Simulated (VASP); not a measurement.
Energy against volume of K2S (antifluorite). Calculation: SCAN meta-GGA, VASP's PBE PAW potentials (set 64) (plane waves; VASP 6.6.1). Settings: 520 eV cut-off, 5×5×5 Γ-centred mesh, Gaussian smearing of 0.050 eV, potentials K_sv S.

```
V (Å³/atom)  E (eV/atom)
-----------  -----------
32.477         -10.02486
33.482         -10.02750
34.486         -10.02607
35.490         -10.02124
```

Q: Fit these four points and predict the energy of the run at 31.473 Å³/atom.

A: A cubic in V^(−2/3), the third-order Birch-Murnaghan form, passes through the four points with V0 = 33.60 Å³/atom and B0 = 21 GPa, and gives -10.0174 eV/atom there. The run gave -10.0174 eV/atom, -0.1 meV/atom from the fit; all five points give B0 = 21 GPa.

The compound is K2S in the antifluorite structure. It was relaxed first.
